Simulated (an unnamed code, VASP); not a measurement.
## KScBr4 in VASP and in the unnamed code

```
K Sc Br
1.0
     0.00000    4.33551    4.33551
     4.33551    0.00000    4.33551
     4.33551    4.33551    0.00000
K Sc Br
1 1 4
Direct
  0.25000 0.25000 0.25000
  0.00000 0.00000 0.00000
  0.62577 0.12269 0.62577
  0.62577 0.62577 0.12269
  0.62577 0.62577 0.62577
  0.12269 0.62577 0.62577
```

Alike in both runs: task relaxation of cell and atoms; functional PBE; k mesh 4 × 4 × 4; occupations gaussian, width 0.1 eV; no spin polarisation.

```csv
,VASP,unnamed code
version,VASP 6.6.1,unnamed code
potentials or method,"VASP PAW PBE potentials, release 64 (K_sv, Sc_sv, Br)","scalar-relativistic, plane waves, PAW"
plane-wave cutoff (eV),600,420
valence electrons in the cell,48,48
```

```tsv
	VASP	unnamed code	unnamed code less VASP
gap on the k mesh at the Fermi level, each at its own relaxed structure (eV)	none	none	-
relaxed volume (Å³/atom)	32.32	32.12	-0.205
relaxed cell length with the largest relative difference (Å)	6.497	6.483	-0.0137
energy change over the relaxation (meV/atom)	-72	-72	+0.5
```

A gap of «none» marks a metal or a gap that the smearing closes.

Caveats: the volume moved by over 15 % (VASP).

Run times:

- unnamed code: 23 s of wall time on 1 thread of an Arm Neoverse V2, started by `dft run input.yaml --threads 1 --pin off --max-ram 2560MiB --backend cpu --events-out ev --progress --plain --runs-dir out`.

Each run was timed once on a shared host, so it is rough. The unnamed code's time covers its whole relaxation, of 5 steps. The unnamed code was a development build.
